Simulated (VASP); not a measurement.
Output of a VASP run:

OSZICAR:
```
...
DAV:   1     0.121660620797E+03    0.12166E+03   -0.11313E+04  2704   0.159E+03
DAV:   2    -0.346405891994E+01   -0.12512E+03   -0.11763E+03  3014   0.332E+02
DAV:   3    -0.707950538011E+01   -0.36154E+01   -0.36046E+01  2999   0.608E+01
DAV:   4    -0.709338027526E+01   -0.13875E-01   -0.13875E-01  2909   0.398E+00
DAV:   5    -0.709345881012E+01   -0.78535E-04   -0.78535E-04  2964   0.303E-01    0.928E+00
DAV:   6    -0.655370815978E+01    0.53975E+00   -0.16780E+00  2854   0.206E+01    0.710E+00
DAV:   7    -0.653269700324E+01    0.21011E-01   -0.15131E-01  2714   0.607E+00    0.453E+00
DAV:   8    -0.652510875413E+01    0.75882E-02   -0.39226E-02  2829   0.239E+00    0.679E-01
DAV:   9    -0.652335578962E+01    0.17530E-02   -0.44859E-03  2854   0.105E+00    0.587E-02
DAV:  10    -0.652339026514E+01   -0.34476E-04   -0.33866E-04  2744   0.196E-01    0.657E-02
DAV:  11    -0.652338973836E+01    0.52678E-06   -0.57584E-06  2809   0.439E-02
   1 F= 0.47045564E-01 E0= 0.46968611E-01  d E =0.470456E-01
       N       E                     dE             d eps       ncg     rms          rms(c)
DAV:   1    -0.108234812039E+02   -0.43001E+01   -0.92544E+01  2704   0.113E+02    0.184E+01
DAV:   2    -0.554912003436E+01    0.52744E+01   -0.13593E+01  2704   0.413E+01    0.500E+00
DAV:   3    -0.538784392915E+01    0.16128E+00   -0.40455E-01  2824   0.676E+00    0.272E+00
DAV:   4    -0.535890162972E+01    0.28942E-01   -0.40440E-02  2904   0.332E+00    0.622E-01
DAV:   5    -0.535786675518E+01    0.10349E-02   -0.56277E-03  2864   0.126E+00    0.133E-01
DAV:   6    -0.535781394807E+01    0.52807E-04   -0.10416E-03  2714   0.475E-01    0.622E-02
DAV:   7    -0.535780344287E+01    0.10505E-04   -0.97698E-05  2724   0.165E-01    0.283E-02
DAV:   8    -0.535780075196E+01    0.26909E-05   -0.15676E-05  2764   0.731E-02    0.218E-03
DAV:   9    -0.535780091034E+01   -0.15837E-06   -0.21266E-06  2520   0.159E-02
   2 F= 0.20849116E+00 E0= 0.20829924E+00  d E =0.161446E+00
       N       E                     dE             d eps       ncg     rms          rms(c)
DAV:   1    -0.833065910643E+01   -0.29729E+01   -0.38155E+01  2704   0.749E+01    0.102E+01
DAV:   2    -0.635194979196E+01    0.19787E+01   -0.47054E+00  2704   0.238E+01    0.421E+00
DAV:   3    -0.623019545097E+01    0.12175E+00   -0.32718E-01  2749   0.917E+00    0.348E+00
DAV:   4    -0.621961817489E+01    0.10577E-01   -0.14057E-02  2834   0.144E+00    0.185E+00
DAV:   5    -0.621580691170E+01    0.38113E-02   -0.32016E-03  2864   0.644E-01    0.597E-02
DAV:   6    -0.621581081135E+01   -0.38996E-05   -0.42594E-04  2889   0.315E-01    0.437E-02
DAV:   7    -0.621580224247E+01    0.85689E-05   -0.42090E-05  2794   0.101E-01    0.125E-02
DAV:   8    -0.621580171295E+01    0.52952E-06   -0.67598E-06  2729   0.317E-02
   3 F= -.21630661E-01 E0= -.21735130E-01  d E =-.686762E-01
       N       E                     dE             d eps       ncg     rms          rms(c)
DAV:   1    -0.620567627556E+01    0.10126E-01   -0.10232E-02  2704   0.121E+00    0.170E-01
DAV:   2    -0.620513400283E+01    0.54227E-03   -0.13934E-03  2704   0.404E-01    0.544E-02
DAV:   3    -0.620510540227E+01    0.28601E-04   -0.80179E-05  2799   0.135E-01    0.428E-02
DAV:   4    -0.620510334243E+01    0.20598E-05   -0.31675E-06  2821   0.199E-02    0.235E-02
DAV:   5    -0.620510338418E+01   -0.41748E-07   -0.90488E-07  2020   0.103E-02
   4 F= -.21699294E-01 E0= -.21805028E-01  d E =-.687449E-01
```

**OUTCAR**
```
------------------------ aborting loop because EDIFF is reached ----------------------------------------
  FORCE on cell =-STRESS in cart. coord.  units (eV):
  Direction    XX          YY          ZZ          XY          YZ          ZX
  --------------------------------------------------------------------------------------
  Total        6.1796702      6.1796702      6.1796702      0.0000000      0.0000000      0.0000000
  in kB      449.7282667    449.7282667    449.7282667      0.0000000      0.0000000      0.0000000
  external PRESSURE =      -0.2717333 kB  Pullay stress =     450.0000000 kB
  volume of cell :       22.02
      direct lattice vectors                 reciprocal lattice vectors
    -0.000000000  2.224497390  2.224497390    -0.224769875  0.224769875  0.224769875
     2.224497390 -0.000000000  2.224497390     0.224769875 -0.224769875  0.224769875
     2.224497390  2.224497390 -0.000000000     0.224769875  0.224769875 -0.224769875
 POSITION                                       TOTAL-FORCE (eV/Angst)
 -----------------------------------------------------------------------------------
      2.22450      4.44899      2.22450         0.000000     -0.000000      0.000000
      2.22450      2.22450      2.22450        -0.000000      0.000000     -0.000000
 -----------------------------------------------------------------------------------
    total drift:                                0.000000      0.000000      0.000000
  FREE ENERGIE OF THE ION-ELECTRON SYSTEM (eV)
  ---------------------------------------------------
  free  energy   TOTEN  =        -6.2051033842 eV

  energy  without entropy=       -6.2054205846  energy(sigma->0) =       -6.20520912
  enthalpy is  TOTEN    =        -0.0216992945 eV   P V=        6.1834040897

 reached required accuracy - stopping structural energy minimisation
```
(Selected blocks of OUTCAR.)

### POSCAR
```
AgF
1
    0.0000000000     2.2699732466     2.2699732466
    2.2699732466     0.0000000000     2.2699732466
    2.2699732466     2.2699732466     0.0000000000
Ag F
1 1
Direct
  0.0000000000   0.0000000000   0.0000000000
  0.5000000000   0.5000000000   0.5000000000
```

Task: Write an INCAR and KPOINTS that could have produced this output.

Result: One answer among several that fit: the input of the run itself, PBEsol GGA, plane waves, VASP's PBE PAW potentials (set 64).

**INCAR**
```
SYSTEM = AgF
PREC = Accurate; ENCUT = 620; LREAL = .FALSE.
LASPH = .TRUE.
EDIFF = 1E-6; NELM = 100; ALGO = Normal
LMAXMIX = 4
ISMEAR = 1; SIGMA = 0.1
GGA = PS
IBRION = 2; NSW = 40; ISIF = 3
EDIFFG = -0.02; PSTRESS = 450
LWAVE = .FALSE.; LCHARG = .FALSE.
```

### KPOINTS
```
Automatic mesh
0
Gamma
14 14 14
0 0 0
```

POTCAR, in this order: Ag F (PBE.64 set). Program: vasp_std.

Energy and stress use the plane-wave basis of the starting cell.

The structure was generated: AgF was put into the rock salt type (Fm-3m), which need not be its known phase. This run relaxes it under an external pressure of 45 GPa. Symmetry was kept, so distortions that lower it aren't found.
